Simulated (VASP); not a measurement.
Consider the following.

```yaml
crystal:
  lattice:
    - [4.94278, 0.00000, 0.00000]
    - [3.29519, 3.68413, 0.00000]
    - [0.00000, 0.00000, 29.38608]
  atoms:
    - { symbol: Al, position: [0.74665, 0.74665, 0.27340] }
    - { symbol: Al, position: [0.04778, 0.04778, 0.29662] }
    - { symbol: Al, position: [0.35085, 0.35085, 0.33072] }
    - { symbol: Al, position: [0.64880, 0.64880, 0.36183] }
    - { symbol: Al, position: [0.95334, 0.95334, 0.39207] }
    - { symbol: Al, position: [0.25304, 0.25304, 0.42258] }
    - { symbol: Al, position: [0.55179, 0.55179, 0.45399] }
    - { symbol: Al, position: [0.85119, 0.85119, 0.48482] }
    - { symbol: Al, position: [0.14881, 0.14881, 0.51518] }
    - { symbol: Al, position: [0.44821, 0.44821, 0.54601] }
    - { symbol: Al, position: [0.74696, 0.74696, 0.57742] }
    - { symbol: Al, position: [0.04666, 0.04666, 0.60793] }
    - { symbol: Al, position: [0.35120, 0.35120, 0.63817] }
    - { symbol: Al, position: [0.64915, 0.64915, 0.66928] }
    - { symbol: Al, position: [0.95222, 0.95222, 0.70338] }
    - { symbol: Al, position: [0.25335, 0.25335, 0.72660] }
```

Level of theory: PBE GGA, VASP's PBE PAW potentials (set 64) (plane waves; VASP 6.6.1). Settings: PREC = Normal, 400 eV cut-off, 8×8×1 Γ-centred mesh, first-order Methfessel-Paxton smearing of 0.10 eV, potentials Al.

Q: Estimate the energy per atom (σ→0), band gap (on the k-mesh) with the smallest direct gap where there is one.

A: 
```yaml
band gap (on the k-mesh): none (metal, semimetal or under 0.01 eV)
energy per atom (σ→0): -347.8 kJ/mol of atoms
```

The cell is a thin slab with vacuum, built from Al (fcc): (210) face.
